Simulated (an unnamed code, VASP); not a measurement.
**BAs (honeycomb BAs 4 layers, AA') in two plane-wave programs**

Aim: how closely do two programs agree when they are given the same cell, functional and k mesh? The cell is taken from a series of runs on this material, whose earlier steps may have relaxed, scaled, displaced or heated it; both programs get it as it stands.

Program: the unnamed code. Level of theory: plane waves, with VASP 6.6.1 beside it; PBE with D3(BJ). Results are calculated unless marked as measured.

## (1) The structure

The cell holds 8 atoms: 4 As and 4 B. Its edges and angles: a = 3.370 Å, b = 3.370 Å, c = 29.915 Å, α = 90.0°, β = 90.0°, γ = 120.0°. Vacuum lies along c.

Coordinates:

```cif
data_structure
_symmetry_space_group_name_H-M 'P 1'
_symmetry_Int_Tables_number 1
_cell_length_a 3.3700
_cell_length_b 3.3700
_cell_length_c 29.9152
_cell_angle_alpha 90.000
_cell_angle_beta 90.000
_cell_angle_gamma 120.000
_cell_volume 294.23
loop_
_atom_site_label
_atom_site_type_symbol
_atom_site_fract_x
_atom_site_fract_y
_atom_site_fract_z
_atom_site_occupancy
As1 As 0.66667 0.33333 0.30112 1
As2 As 0.33333 0.66667 0.43406 1
As3 As 0.66667 0.33333 0.56594 1
As4 As 0.33333 0.66667 0.69888 1
B5 B 0.33333 0.66667 0.30085 1
B6 B 0.66667 0.33333 0.43403 1
B7 B 0.33333 0.66667 0.56597 1
B8 B 0.66667 0.33333 0.69915 1
```

## (2) VASP: single point, PBE with D3(BJ)

A single point takes one fixed geometry, so differences don't come from the geometry; what else differs is listed under the comparison.

Lines of VASP's logs that name or quote its potential files are left out.

Input file INCAR:

```
SYSTEM = BAs
PREC = Accurate
ENCUT = 420
EDIFF = 1E-06
NELM = 120
ISMEAR = -1
SIGMA = 0.02585
LREAL = .FALSE.
ALGO = Normal
GGA = PE
IVDW = 12
NBANDS = 24
LORBIT = 11
LWAVE = .FALSE.
LCHARG = .FALSE.
ISIF = 2
LDIPOL = .TRUE.
IDIPOL = 3
DIPOL = 0.5 0.5 0.5
LVHAR = .TRUE.
LASPH = .TRUE.
GGA_COMPAT = .FALSE.
EFERMI = MIDGAP
NELMDL = -8
KPAR = 2
```

Input file POSCAR:

```
BAs
1.0
    3.3699987491      0.0000000000      0.0000000000
   -1.6849993745      2.9185045274      0.0000000000
    0.0000000000      0.0000000000     29.9152333970
As B
4 4
Direct
    0.6666666666      0.3333333332      0.3011238858
    0.3333333332      0.6666666666      0.4340573377
    0.6666666666      0.3333333332      0.5659426623
    0.3333333332      0.6666666666      0.6988761142
    0.3333333332      0.6666666666      0.3008500679
    0.6666666666      0.3333333332      0.4340286758
    0.3333333332      0.6666666666      0.5659713242
    0.6666666666      0.3333333332      0.6991499321
```

Input file KPOINTS:

```
Automatic mesh
0
Gamma
18 18 1
0 0 0
```

PAW data sets: As and B (PBE family, release 64).

The run is started by

```console
$ mpirun -np 2 vasp_std
```

Numbers of over 12 decimals in the logs are rounded to 6 here.

What it wrote:

```text
[banner, memory and clock lines left out]
running    2 mpi-ranks, on    1 nodes
 distrk:  each k-point on    1 cores,    2 groups
 distr:  one band on    1 cores,    1 groups

 POSCAR found type information on POSCAR AsB
 POSCAR found :  2 types and       8 ions
 LDA part: xc-table for (Slater+PW92), standard interpolation
 POSCAR, INCAR and KPOINTS ok, starting setup
 FFT: planning ... GRIDC
 FFT: planning ... GRID_SOFT
 FFT: planning ... GRID
 WAVECAR not read
 entering main loop
       N       E                     dE             d eps       ncg     rms          rms(c)
DAV:   1     0.166442756615E+03    0.16644E+03   -0.10127E+04  1776   0.860E+02
DAV:   2    -0.274695178121E+02   -0.19391E+03   -0.18405E+03  2568   0.177E+02
DAV:   3    -0.447464025372E+02   -0.17277E+02   -0.17056E+02  2296   0.593E+01
DAV:   4    -0.451821529461E+02   -0.43575E+00   -0.43405E+00  2264   0.104E+01
DAV:   5    -0.451960507205E+02   -0.13898E-01   -0.13885E-01  2240   0.174E+00
DAV:   6    -0.451966736558E+02   -0.62294E-03   -0.62287E-03  2360   0.355E-01
DAV:   7    -0.451966961383E+02   -0.22483E-04   -0.22482E-04  2280   0.638E-02
DAV:   8    -0.451966974136E+02   -0.12752E-05   -0.12750E-05  2120   0.141E-02    0.100E+01
DAV:   9    -0.427448104649E+02    0.24519E+01   -0.53111E+00  2032   0.102E+01    0.505E+00
DAV:  10    -0.425047304614E+02    0.24008E+00   -0.56211E-01  2216   0.341E+00    0.220E+00
DAV:  11    -0.424363449429E+02    0.68386E-01   -0.16802E-01  2128   0.171E+00    0.425E-01
DAV:  12    -0.424371513751E+02   -0.80643E-03   -0.72013E-03  2360   0.388E-01    0.181E-01
DAV:  13    -0.424372031586E+02   -0.51783E-04   -0.31157E-03  2224   0.241E-01    0.674E-02
DAV:  14    -0.424370530600E+02    0.15010E-03   -0.51605E-04  2288   0.107E-01    0.417E-02
[...]
DAV:  19    -0.424379471565E+02   -0.28625E-04   -0.97049E-07  1584   0.461E-03    0.291E-03
DAV:  20    -0.424379774202E+02   -0.30264E-04   -0.38544E-06  1752   0.663E-03    0.178E-03
DAV:  21    -0.424379864435E+02   -0.90234E-05   -0.43553E-07  1456   0.258E-03    0.209E-03
DAV:  22    -0.424380068845E+02   -0.20441E-04   -0.16904E-06  1792   0.457E-03    0.111E-03
DAV:  23    -0.424380108462E+02   -0.39617E-05   -0.13219E-07  1440   0.153E-03    0.124E-03
DAV:  24    -0.424380148913E+02   -0.40451E-05   -0.10927E-07  1400   0.138E-03    0.358E-04
DAV:  25    -0.424380159998E+02   -0.11085E-05   -0.41963E-08  1352   0.799E-04    0.417E-04
DAV:  26    -0.424380164370E+02   -0.43720E-06   -0.80043E-09  1264   0.529E-04
   1 F= -.44048008E+02 E0= -.44048008E+02  d E =-.115625E-06
```

Parts of OUTCAR (step 2):

```text
ion  position               nearest neighbor table
   1  0.667  0.333  0.301-   5 1.95   5 1.95   5 1.95
   2  0.333  0.667  0.434-   6 1.95   6 1.95   6 1.95
   3  0.667  0.333  0.566-   7 1.95   7 1.95   7 1.95
   4  0.333  0.667  0.699-   8 1.95   8 1.95   8 1.95
   5  0.333  0.667  0.301-   1 1.95   1 1.95   1 1.95
   6  0.667  0.333  0.434-   2 1.95   2 1.95   2 1.95
   7  0.333  0.667  0.566-   3 1.95   3 1.95   3 1.95
   8  0.667  0.333  0.699-   4 1.95   4 1.95   4 1.95

  LATTYP: Found a hexagonal cell.
 ALAT       =     3.3699987491
 C/A-ratio  =     8.8769271517

 Subroutine GETGRP returns: Found 12 space group operations
 (whereof 12 operations were pure point group operations)

The static configuration has the point symmetry D_3d.

 Found     37 irreducible k-points:

   k-points           NKPTS =     37   k-points in BZ     NKDIM =     37   number of bands    NBANDS=     24

   dimension x,y,z NGX =    24 NGY =   24 NGZ =  200
   dimension x,y,z NGXF=    48 NGYF=   48 NGZF=  400

   ENCUT  =  420.0 eV  30.87 Ry    5.56 a.u.   5.63  5.63 49.99*2*pi/ulx,y,z

   NELECT =      32.0000    total number of electrons

 k-points in reciprocal lattice and weights: Automatic mesh
   0.00000000  0.00000000  0.00000000       0.003
   0.05555556 -0.00000000  0.00000000       0.019
   0.11111111 -0.00000000  0.00000000       0.019
   0.16666667  0.00000000  0.00000000       0.019
   0.22222222  0.00000000  0.00000000       0.019
   0.27777778  0.00000000  0.00000000       0.019
   0.33333333  0.00000000  0.00000000       0.019
   0.38888889  0.00000000  0.00000000       0.019
   0.44444444  0.00000000  0.00000000       0.019
[...]
0.33333333  0.27777778  0.00000000       0.037
   0.33333333  0.33333333  0.00000000       0.006

 dipolmoment           0.000000      0.000000      0.000000 electrons x Angstroem

 average (electrostatic) potential at core
       1 -55.5085       2 -55.5023       3 -55.5023       4 -55.5085       5 -34.0479
       6 -34.0679       7 -34.0679       8 -34.0479

 E-fermi :  -0.6033

 k-point     1 :       0.0000    0.0000    0.0000
  band No.  band energies     occupation
    ...
     12      -2.4884      2.00000
     13      -2.4628      2.00000
     14      -2.4628      2.00000
     15      -2.4456      2.00000
     16      -2.4456      2.00000
     17       2.6750      0.00000
     18       2.7756      0.00000
     19       2.8779      0.00000
     20       2.9149      0.00000
     21       3.1063      0.00000
    ...

 k-point     2 :       0.0556   -0.0000    0.0000
  band No.  band energies     occupation
    ...
     12      -2.7404      2.00000
     13      -2.6153      2.00000
     14      -2.5875      2.00000
     15      -2.5613      2.00000
     16      -2.5436      2.00000
     17       2.7283      0.00000
     18       2.8988      0.00000
     19       2.9866      0.00000
     20       2.9913      0.00000
     21       3.1703      0.00000
    ...

 k-point     3 :       0.1111   -0.0000    0.0000
  band No.  band energies     occupation
    ...
     12      -3.4827      2.00000
     13      -2.8780      2.00000
     14      -2.8489      2.00000
     15      -2.8213      2.00000
     16      -2.8024      2.00000
     17       2.8686      0.00000
     18       2.8998      0.00000
     19       2.9705      0.00000
     20       3.0201      0.00000
     21       3.1329      0.00000
    ...

 Edisp (eV)   -1.60999

  Total       0.79811     0.79811    -0.03277     0.00000     0.00000     0.00000
  in kB       4.34603     4.34603    -0.17845     0.00000     0.00000     0.00000
  external pressure =        2.84 kB  Pullay stress =        0.00 kB

  energy-cutoff  :      420.00
  volume of cell :      294.23
      direct lattice vectors                 reciprocal lattice vectors
     3.369998749  0.000000000  0.000000000     0.296736015  0.171320618  0.000000000
    -1.684999375  2.918504527  0.000000000     0.000000000  0.342641237  0.000000000
     0.000000000  0.000000000 29.915233397     0.000000000  0.000000000  0.033427785

 POSITION                                       TOTAL-FORCE (eV/Angst)
 -----------------------------------------------------------------------------------
      1.68500      0.97283      9.00819        -0.000000     -0.000000     -0.000792
     -0.00000      1.94567     12.98493        -0.000000      0.000000      0.002734
      1.68500      0.97283     16.93031        -0.000000     -0.000000     -0.002734
     -0.00000      1.94567     20.90704        -0.000000      0.000000      0.000792
     -0.00000      1.94567      9.00000        -0.000000      0.000000      0.000243
      1.68500      0.97283     12.98407         0.000000      0.000000      0.000872
     -0.00000      1.94567     16.93116        -0.000000     -0.000000     -0.000872
      1.68500      0.97283     20.91523         0.000000      0.000000     -0.000243
 -----------------------------------------------------------------------------------
    total drift:                                0.000000      0.000000      0.000000

  FREE ENERGIE OF THE ION-ELECTRON SYSTEM (eV)
  ---------------------------------------------------
  free  energy   TOTEN  =       -44.0480080572 eV

  energy  without entropy=      -44.0480079416  energy(sigma->0) =      -44.04800800

 vacuum level on the upper side and lower side of the slab         3.968         3.968

 total charge
# of ion       s       p       d       tot
------------------------------------------
    1        1.167   1.720   0.073   2.959
    2        1.167   1.722   0.073   2.961
    3        1.167   1.722   0.073   2.961
    4        1.167   1.720   0.073   2.959
    5        0.685   1.166   0.000   1.851
    6        0.685   1.165   0.000   1.850
    7        0.685   1.165   0.000   1.850
    8        0.685   1.166   0.000   1.851
--------------------------------------------------
tot          7.407  11.546   0.290  19.244

[... 3 further parts left out ...]
```

## (3) the unnamed code: single point, PBE with D3(BJ)

The unnamed code runs on its PAW soft_1 files.

The same cell, functional, mesh and smearing now go to the unnamed code, which takes its cutoff from its data sets.

Input file input.yaml:

```yaml
crystal:
  lattice:
    - [3.3699987491, 0.0, 0.0]
    - [-1.6849993745, 2.9185045274, 0.0]
    - [0.0, 0.0, 29.915233397]
  atoms:
    - { symbol: As, position: [0.6666666667, 0.3333333333, 0.3011238858] }
    - { symbol: B, position: [0.3333333333, 0.6666666667, 0.3008500679] }
    - { symbol: As, position: [0.3333333333, 0.6666666667, 0.4340573377] }
    - { symbol: B, position: [0.6666666667, 0.3333333333, 0.4340286758] }
    - { symbol: As, position: [0.6666666667, 0.3333333333, 0.5659426623] }
    - { symbol: B, position: [0.3333333333, 0.6666666667, 0.5659713242] }
    - { symbol: As, position: [0.3333333333, 0.6666666667, 0.6988761142] }
    - { symbol: B, position: [0.6666666667, 0.3333333333, 0.6991499321] }
kpoints:
  mp_grid: { grid: [18, 18, 1] }
  band_path:
    path: [[0, 0, 0], [0.5, 0, 0], [0.33333333, 0.33333333, 0], [0, 0, 0]]
    npoints: 16
hamiltonian:
  xc: pbe
  dispersion: d3bj
  pseudopotentials: { kind: paw, paw: { folder: soft_1 } }
scf:
  occupations: { method: fermi_dirac, width: 0.02585 }
  convergence: { dr2_threshold: 1.0e-10 }
efield:
  axis: 3
  dipole_correction: true
  ramp_position: 0.97
  ramp_width: 0.06
  amplitude: 0
output:
  dos: { projected: true, e_range: [-6, 5] }
  write_potential: true
  write_density: true
  volumetric_format: npy
  elf: true
```

The run is started by

```console
$ dft run input.yaml --threads 2 --pin off --max-ram 3072MiB --backend cpu --events-out ev --progress --plain --runs-dir out
```

What it wrote:

```text
Engine: dft, aarch64-unknown-linux-gnu
Pseudopotentials: kind: paw
Pseudopotential: As, paw, valence charge 15, recommended cutoff 420 eV (normal), soft_1/As.paw
Pseudopotential: B, paw, valence charge 3, recommended cutoff 420 eV (normal), soft_1/B.paw
Functional definition: PBE
  parameter kappa = 0.804
  parameter beta = 0.066725
  exchange = pbe_x(kappa = kappa, mu = beta*pi^2/3)
  correlation = pbe_c(beta = beta)
Crystal: 8 atoms, lattice volume = 294.227 Å³
Basis set: ecut = 420 eV, 5787 PW (Γ)
Bands: 44, of which v1, the nominal top of the filled ones, is band 36 counted from 1 (35 counted from 0)
Symmetry: 6 space group operations
k-points: 37 of 324 (time reversal used)
Non-local potential: As, projectors of the file, l = 0: 2, l = 1: 2, l = 2: 3, l = 3: 1
Non-local potential: B, projectors of the file, l = 0: 2, l = 1: 2, l = 2: 1
PAW form: soft (Blöchl's): semilocal exchange-correlation on the pseudo side does not see the compensation charge
PAW one-centre angular grid: As, 590 points (default); XC on 64 Gauss nodes
PAW one-centre angular grid: B, 110 points (default); XC on 64 Gauss nodes
Initial density: superposition of atomic densities (neutral atoms: chi_scale 0, normalization atom)
Initial wavefunctions: pseudopotential atomic-orbital guess
Functional: x = pbe(κ = 0.804, μ = 0.219515), c = pbe(β = 0.066725)
SCF iter   1: F=—  HF=-20049.468282 eV  |F-HF|=—  |Δ(HF+E_count)|=         —  Δρ=4.80e-2  dr2=9.42e0  ethr=3.10e-3  p=-0.000 e·Å  D=-1.10e-14 V/Å  ΔV_dip=0.00 eV  dr2_dipole=5.35e-8  V_vac-E_F(+/−)=6.23/6.23 eV  ⟨swp⟩=9.8  Hψ=7264  notcnv=0
efield: sawtooth ramp at fractional position 0.9700 (set: `efield.ramp_position`, or a place that a band, a saddle search or an elastic batch's reference lends), width 0.0600; the density the first Hamiltonian is built on has a dipole p = -0.000 e·Å; the dipole correction subtracts the counter field D = -1.10e-14 V/Å, which shifts the + side's vacuum level by +0.00 eV against the − side's; the planar-averaged density in the ramp window peaks in size at 3.3e-7 e/Å³
preconditioner: auto → Resta (q_TF=auto, 2.158 Å⁻¹)  ε∞=2.6  [insulator: Δε(μ)=0.255 eV  Ē_g=9.756 eV  σ=0.026 eV  W_gap=0.99  n_scr=26 (ndim 8)  ℏωp=12.2 eV  f_vac=0.467  D(μ)=0.05/eV (n_scr^D=0)  ε∞_Penn≈2.6  vacuum switching on, ρ_ref=6.9e-3 e/Å³]
SCF iter   2: F=—  HF=-20047.144119 eV  |F-HF|=—  |Δ(HF+E_count)|=    2.32e0  Δρ=1.93e-2  dr2=1.01e0  ethr=3.10e-3  p=0.000 e·Å  D=5.24e-5 V/Å  ΔV_dip=-0.00 eV  dr2_dipole=1.16e-7  V_vac-E_F(+/−)=5.40/5.40 eV  ⟨swp⟩=3.2  Hψ=2900  notcnv=0  defer=96
SCF iter   3: F=—  HF=-20046.927363 eV  |F-HF|=—  |Δ(HF+E_count)|=   2.17e-1  Δρ=9.06e-3  dr2=2.29e-1  ethr=1.40e-3  p=-0.000 e·Å  D=-3.07e-5 V/Å  ΔV_dip=0.00 eV  dr2_dipole=3.94e-8  V_vac-E_F(+/−)=5.01/5.01 eV  ⟨swp⟩=3.3  Hψ=2322  notcnv=0  defer=96
SCF iter   4: F=—  HF=-20046.885489 eV  |F-HF|=—  |Δ(HF+E_count)|=   4.19e-2  Δρ=1.10e-3  dr2=4.71e-3  ethr=3.17e-4  p=0.000 e·Å  D=8.19e-5 V/Å  ΔV_dip=-0.00 eV  dr2_dipole=2.89e-7  V_vac-E_F(+/−)=4.67/4.67 eV  ⟨swp⟩=3.4  Hψ=2524  notcnv=0  defer=96
SCF iter   5: F=—  HF=-20046.883790 eV  |F-HF|=—  |Δ(HF+E_count)|=   1.70e-3  Δρ=5.74e-4  dr2=8.34e-4  ethr=6.54e-6  p=-0.000 e·Å  D=-3.85e-5 V/Å  ΔV_dip=0.00 eV  dr2_dipole=6.55e-8  V_vac-E_F(+/−)=4.61/4.61 eV  ⟨swp⟩=3.1  Hψ=3523  notcnv=0  defer=88
SCF iter   6: F=—  HF=-20046.885218 eV  |F-HF|=—  |Δ(HF+E_count)|=   1.43e-3  Δρ=6.85e-5  dr2=1.77e-5  ethr=1.16e-6  p=0.000 e·Å  D=1.61e-4 V/Å  ΔV_dip=-0.00 eV  dr2_dipole=1.17e-6  V_vac-E_F(+/−)=4.58/4.58 eV  ⟨swp⟩=2.5  Hψ=2357  notcnv=0  defer=89
SCF iter   7: F=—  HF=-20046.885233 eV  |F-HF|=—  |Δ(HF+E_count)|=   1.57e-5  Δρ=2.86e-5  dr2=9.76e-6  ethr=2.45e-8  p=-0.000 e·Å  D=-2.34e-4 V/Å  ΔV_dip=0.01 eV  dr2_dipole=2.46e-6  V_vac-E_F(+/−)=4.58/4.57 eV  ⟨swp⟩=2.0  Hψ=2871  notcnv=0  defer=89
SCF iter   8: F=—  HF=-20046.885232 eV  |F-HF|=—  |Δ(HF+E_count)|=   1.30e-6  Δρ=1.11e-5  dr2=1.15e-6  ethr=1.35e-8  p=0.000 e·Å  D=1.10e-4 V/Å  ΔV_dip=-0.00 eV  dr2_dipole=5.43e-7  V_vac-E_F(+/−)=4.57/4.58 eV  ⟨swp⟩=3.0  Hψ=2895  notcnv=0  defer=89
SCF iter   9: F=—  HF=-20046.885161 eV  |F-HF|=—  |Δ(HF+E_count)|=   7.15e-5  Δρ=5.09e-6  dr2=3.10e-7  ethr=1.59e-9  p=-0.000 e·Å  D=-4.84e-5 V/Å  ΔV_dip=0.00 eV  dr2_dipole=1.04e-7  V_vac-E_F(+/−)=4.58/4.57 eV  ⟨swp⟩=2.2  Hψ=2198  notcnv=0  defer=89
SCF iter  10: F=—  HF=-20046.885161 eV  |F-HF|=—  |Δ(HF+E_count)|=   6.17e-8  Δρ=1.72e-6  dr2=1.64e-8  ethr=4.31e-10  p=-0.000 e·Å  D=-7.83e-6 V/Å  ΔV_dip=0.00 eV  dr2_dipole=2.72e-9  V_vac-E_F(+/−)=4.57/4.57 eV  ⟨swp⟩=2.4  Hψ=2267  notcnv=0  defer=89
SCF iter  11: F=—  HF=-20046.885161 eV  |F-HF|=—  |Δ(HF+E_count)|=   2.92e-8  Δρ=5.70e-7  dr2=1.42e-9  ethr=2.27e-11  p=-0.000 e·Å  D=-1.52e-6 V/Å  ΔV_dip=0.00 eV  dr2_dipole=9.29e-11  V_vac-E_F(+/−)=4.57/4.57 eV  ⟨swp⟩=2.1  Hψ=2725  notcnv=0  defer=89
SCF iter  12: F=—  HF=-20046.885161 eV  |F-HF|=—  |Δ(HF+E_count)|=   1.51e-9  Δρ=1.58e-7  dr2=1.01e-10  ethr=1.97e-12  p=-0.000 e·Å  D=-1.23e-7 V/Å  ΔV_dip=0.00 eV  dr2_dipole=5.24e-13  V_vac-E_F(+/−)=4.57/4.57 eV  ⟨swp⟩=2.0  Hψ=2131  notcnv=0  defer=89
SCF iter  13: F=-20046.885161 eV  HF=-20046.885161 eV  |F-HF|=2.18e-11  |Δ(HF+E_count)|=  5.09e-11  Δρ=4.42e-8  dr2=7.81e-12  ethr=1.00e-12  p=-0.000 e·Å  D=-8.55e-9 V/Å  ΔV_dip=0.00 eV  dr2_dipole=4.71e-16  V_vac-E_F(+/−)=4.57/4.57 eV  ⟨swp⟩=14.6  Hψ=6552  notcnv=0
SCF 1 converged in 13 iterations: F = -20046.885161 eV  dr2 = 7.81e-12
  greatest PAW one-centre occupation: 0.999 electrons in one spin orbital (limit 2), on the As atom at site 6 (counted from 0), in its partial waves of l = 2
NSCF: frozen V_eff on 49 k-points
efield: sawtooth ramp at fractional position 0.9700 (kept from the solve that this one continues, or follows in the run), width 0.0600; the density the first Hamiltonian is built on has a dipole p = -0.000 e·Å; the dipole correction subtracts the counter field D = -8.55e-9 V/Å, which shifts the + side's vacuum level by +0.00 eV against the − side's; the planar-averaged density in the ramp window peaks in size at 3.3e-7 e/Å³
WARN: The output density's exchange-correlation potential varies sharply where the density is thin. Do not read a vacuum level from v_tot or v_xc, or from such a field of the output density. On a cell that repeats whose density bears no net charge and no dipole along the vacuum's axis use v_es (v_loc + v_h of the components); under efield.dipole_correction with no amplitude use v_es + v_field, which holds any externa [...]
SCF converged after 13 iterations
Free energy (F): -20046.885161 eV
Harris-Foulkes:  -20046.885161 eV  (|F-HF|=2.18e-11)
Internal energy: -20046.885161 eV  (E = F + TS)
E sigma→0 (E₀):  -20046.885161 eV
Entropy (-TS):   -0.000000 eV (-0.000 meV/atom)
Fermi energy:    1.091729 eV
Dipole field:    D = 0.000000 V/Å  (p = 0.000000 e·Å, saw-weighted, corrected)
Work function:   Φ+ = 4.5745 eV   Φ− = 4.5745 eV
Levels:          The Fermi level and band energies are counted from a zero that moves with the ramp; work functions are not
--- Per-component energies (eV) ---
  E_band       = -1561.651487
  E_kinetic    = 579.118247
  E_local      = -65764.317900  (includes V_loc(G=0)·N_el)
  E_nonlocal   = -1536.253942
  E_hartree    = 33032.708972
  E_xc         = -407.772417
  E_vxc        = -442.575015  (∫ρ·V_xc dr)
  E_paw        = -8368.759267  (= ΣΔE_a)
  E_vpaw       = -463.041264  (= ΣTr[D̂ρ^β])
  E_aug_tail   = 0.000004  (compensation charges beyond the density's cutoff)
  E_efield     = 0.000000  (sawtooth field / dipole correction)
  E_vefield    = 0.000000  (∫n·V_field dr)
  E_ewald      = 22420.001344
  E_disp       = -1.610202  (pairwise vdW)
  E_smearing   = -0.000000  (= −TS)
  E_closure    = -0.000000  (closes the sum)
  Σ components = -20046.885161   (vs F -20046.885161, Δ=0.00e0)
--- Band table (eV; the first three rows and the last of 37) ---
  k-point 0: bands = [... 32 lower, -0.7759, -0.7759, -0.7588, -0.7588, 4.3762, 4.4536, 4.5561, 4.6045, ... 4 higher]
  k-point 1: bands = [... 32 lower, -0.9280, -0.9002, -0.8741, -0.8566, 4.4296, 4.5801, 4.6683, 4.6847, ... 4 higher]
  k-point 2: bands = [... 32 lower, -1.1901, -1.1611, -1.1336, -1.1148, 4.5699, 4.5884, 4.6599, 4.7119, ... 4 higher]
  k-point 36: bands = [... 32 lower, 0.3697, 0.3697, 0.6500, 0.6500, 1.5092, 1.5092, 1.8601, 1.8601, ... 4 higher]
```

Elapsed: 48 s, on 2 threads of Arm Neoverse V1, shared host; peak memory 0.79 GiB.

## (4) Comparison

Known differences besides the potentials themselves: the data sets hold 72 valence electrons in the unnamed code (on its PAW soft_1 files) and 32 in VASP. Total energies have different zeros and are not compared.

Both answers:

```tsv
quantity	unnamed code	VASP	difference
gap on the k mesh (eV)	0.686	0.676	+0.010
```

A gap on the mesh is an upper bound, since the band edges may lie between its points. Where the cell holds vacuum, a pressure given here is an average over it and none of the material.

## (5) Outcome

- difference in gap on the k mesh (single point, PBE with D3(BJ)): 0.0095 eV

The difference in gap on the k mesh is 0.0095 eV (single point, PBE with D3(BJ)), within the 0.08 eV picked in this series as the mark of a large difference. The data sets hold unlike numbers of valence electrons (72 in the unnamed code and 32 in VASP), so part of the differences may come from the potentials. How closely two codes agree says nothing of how well the functional describes the real material.

[Lines on the potential files, build, host, timing and source positions are cut from VASP's logs without a mark.]

[Logs are printed without paths, hosts, clocks, repeated set-up lines and the standing remarks that a program may print on its own settings, such as how far it seeks lower states.]

[Hosts, paths, dates, database ids (printed as entryN), source tags and the programs' standing remarks are cut or masked in the printed files.]

[VASP runs that did not converge can be left out without a line of their own.]
